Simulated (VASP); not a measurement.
Output of a VASP run:

OUTCAR:
```
 ion  position               nearest neighbor table
   1  0.000  0.000  0.000-   2 2.48   3 2.48   3 2.48   2 2.48   3 2.48   2 2.48
   2  0.333  0.667  0.250-   1 2.48   1 2.48   1 2.48
   3  0.667  0.333  0.750-   1 2.48   1 2.48   1 2.48
  LATTYP: Found a hexagonal cell.
 ALAT       =     3.4782003815
 C/A-ratio  =     1.6715540688
 Subroutine PRICEL returns:
 Original cell was already a primitive cell.
 Subroutine GETGRP returns: Found 12 space group operations
The static configuration has the point symmetry D_3d.
The dynamic configuration has the point symmetry D_3d.
 Subroutine INISYM returns: Found 12 space group operations
 Subroutine IBZKPT returns following result:
 Found     50 irreducible k-points:

 Following reciprocal coordinates:
            Coordinates               Weight
  0.000000  0.000000  0.000000      1.000000
  0.111111  0.000000  0.000000      6.000000
  0.222222  0.000000  0.000000      6.000000
  0.333333 -0.000000  0.000000      6.000000
  0.444444  0.000000  0.000000      6.000000
  0.111111  0.111111  0.000000      6.000000
  0.222222  0.111111  0.000000     12.000000
  0.333333  0.111111  0.000000     12.000000
  0.444444  0.111111  0.000000      6.000000
  0.222222  0.222222  0.000000      6.000000
  0.333333  0.222222  0.000000     12.000000
  0.333333  0.333333  0.000000      2.000000
  0.000000  0.000000  0.200000      2.000000
  0.111111  0.000000  0.200000      6.000000
  0.000000  0.111111  0.200000      6.000000
  0.222222  0.000000  0.200000      6.000000
  0.000000  0.222222  0.200000      6.000000
  0.333333 -0.000000  0.200000      6.000000
 -0.000000  0.333333  0.200000      6.000000
  0.444444  0.000000  0.200000      6.000000
  0.000000  0.444444  0.200000      6.000000
  0.111111  0.111111  0.200000     12.000000
  0.222222  0.111111  0.200000     12.000000
 -0.111111  0.333333  0.200000     12.000000
  0.333333  0.111111  0.200000     12.000000
 -0.111111  0.444444  0.200000     12.000000
  0.444444  0.111111  0.200000     12.000000
  0.222222  0.222222  0.200000     12.000000
  0.333333  0.222222  0.200000     12.000000
 -0.222222 -0.444444  0.200000     12.000000
  0.333333  0.333333  0.200000      4.000000
  0.000000  0.000000  0.400000      2.000000
  0.111111  0.000000  0.400000      6.000000
  0.000000  0.111111  0.400000      6.000000
  0.222222  0.000000  0.400000      6.000000
  0.000000  0.222222  0.400000      6.000000
  0.333333 -0.000000  0.400000      6.000000
 -0.000000  0.333333  0.400000      6.000000
  0.444444  0.000000  0.400000      6.000000
  0.000000  0.444444  0.400000      6.000000
   k-points           NKPTS =     50   k-points in BZ     NKDIM =     50   number of bands    NBANDS=     16
   number of dos      NEDOS =    301   number of ions     NIONS =      3
   total plane-waves  NPLWV =  23040
   dimension x,y,z NGX =    24 NGY =   24 NGZ =   40
   dimension x,y,z NGXF=    48 NGYF=   48 NGZF=   80
   ions per type =               1   2
   PREC   = accura    normal or accurate (medium, high low for compatibility)
   ISTART =      0    job   : 0-new  1-cont  2-samecut
   ICHARG =      2    charge: 1-file 2-atom 10-const
   ISPIN  =      1    spin polarized calculation?
   LNONCOLLINEAR =      F non collinear calculations
   LSORBIT =      F    spin-orbit coupling
   INIWAV =      1    electr: 0-lowe 1-rand  2-diag
   ENCUT  =  400.0 eV  29.40 Ry    5.42 a.u.   5.67  5.67  9.48*2*pi/ulx,y,z
   NELM   =    100;   NELMIN=  2; NELMDL= -5     # of ELM steps
   EDIFF  = 0.1E-05   stopping-criterion for ELM
   LREAL  =      F    real-space projection
   NLSPLINE    = F    spline interpolate recip. space projectors
   LMAXMIX     =    4 max onsite mixed and CHGCAR
   VOSKOWN=      0    Vosko Wilk Nusair interpolation
   EDIFFG = 0.1E-04   stopping-criterion for IOM
   NSW    =      0    number of steps for IOM
...
```

File OSZICAR:
```
       N       E                     dE             d eps       ncg     rms          rms(c)
DAV:   1     0.182825260016E+03    0.18283E+03   -0.10406E+04  1600   0.124E+03
DAV:   2    -0.548109091884E+01   -0.18831E+03   -0.18582E+03  1784   0.340E+02
DAV:   3    -0.236161542575E+02   -0.18135E+02   -0.17975E+02  2528   0.100E+02
DAV:   4    -0.240339913244E+02   -0.41784E+00   -0.41767E+00  2112   0.157E+01
DAV:   5    -0.240513041560E+02   -0.17313E-01   -0.17312E-01  2544   0.269E+00    0.140E+01
DAV:   6    -0.212900361231E+02    0.27613E+01   -0.49126E+01  2312   0.527E+01    0.127E+01
DAV:   7    -0.202891262617E+02    0.10009E+01   -0.30016E+01  2296   0.368E+01    0.593E+00
DAV:   8    -0.199476774831E+02    0.34145E+00   -0.53433E+00  2064   0.174E+01    0.319E+00
DAV:   9    -0.198750602505E+02    0.72617E-01   -0.47270E-01  2048   0.534E+00    0.813E-01
DAV:  10    -0.198735044694E+02    0.15558E-02   -0.45806E-02  2120   0.167E+00    0.444E-01
DAV:  11    -0.198792990503E+02   -0.57946E-02   -0.55110E-02  2360   0.152E+00    0.584E-01
DAV:  12    -0.198735833283E+02    0.57157E-02   -0.38722E-02  2344   0.131E+00    0.540E-02
DAV:  13    -0.198736318649E+02   -0.48537E-04   -0.41658E-04  1720   0.167E-01    0.289E-02
DAV:  14    -0.198736340728E+02   -0.22079E-05   -0.31894E-05  2120   0.461E-02    0.102E-02
DAV:  15    -0.198736338678E+02    0.20497E-06   -0.17946E-05  2352   0.220E-02    0.244E-03
DAV:  16    -0.198736339026E+02   -0.34744E-07   -0.63996E-07  1088   0.672E-03
   1 F= -.19873634E+02 E0= -.19873513E+02  d E =-.242340E-03
```

**OUTCAR**
```
------------------------ aborting loop because EDIFF is reached ----------------------------------------
  FORCE on cell =-STRESS in cart. coord.  units (eV):
  Direction    XX          YY          ZZ          XY          YZ          ZX
  --------------------------------------------------------------------------------------
  Total       -1.9569399     -1.9569405     -1.6121360      0.0000000      0.0000000     -0.0000000
  in kB      -51.4722615    -51.4722766    -42.4030839      0.0000000      0.0000000     -0.0000000
  external PRESSURE =     -48.4492073 kB  Pullay stress =       0.0000000 kB
  volume of cell :       60.91
      direct lattice vectors                 reciprocal lattice vectors
     1.739100000 -3.012210000  0.000000000     0.287505031 -0.165991083  0.000000000
     1.739100000  3.012210000  0.000000000     0.287505031  0.165991083  0.000000000
     0.000000000  0.000000000  5.814000000     0.000000000  0.000000000  0.171998624
  FREE ENERGIE OF THE ION-ELECTRON SYSTEM (eV)
  ---------------------------------------------------
  free  energy   TOTEN  =       -19.8736339026 eV

  energy  without entropy=      -19.8733915624  energy(sigma->0) =      -19.87351273
```
(Selected blocks of OUTCAR.)

**POSCAR**
```
TiS2
1
    1.7391000000    -3.0122100000     0.0000000000
    1.7391000000     3.0122100000     0.0000000000
    0.0000000000     0.0000000000     5.8140000000
Ti S
1 2
Direct
  0.0000000000   0.0000000000   0.0000000000
  0.3333330000   0.6666670000   0.2500000000
  0.6666670000   0.3333330000   0.7500000000
```

Question: Write an INCAR and KPOINTS that could have produced this output.

Answer: This is not unique; one that fits is the input of the run itself, PBE GGA, plane waves, VASP's PBE PAW potentials (set 64).

KPOINTS:
```
Automatic mesh
0
Gamma
9 9 5
0 0 0
```

**INCAR**
```
! general
SYSTEM  = TiS2
PREC    = Accurate
ENCUT   = 400
LREAL   = F
LASPH   = T

! electronic loop
EDIFF   = 1E-6
NELM    = 100
ALGO    = Normal
LMAXMIX = 4

! smearing
ISMEAR  = -1
SIGMA   = 0.01

! functional
GGA     = PE

! ions
ISIF    = 2

! output
LWAVE   = F
LCHARG  = F
```

POTCAR, in this order: Ti_sv S (PBE.64 set). Program: vasp_std.

The compound is TiS2 in the 1T layered structure. The cell was not relaxed at this level. The run is one of a series of settings (ISMEAR = -1, SIGMA = 0.01 against the base run), some of them coarse on purpose.
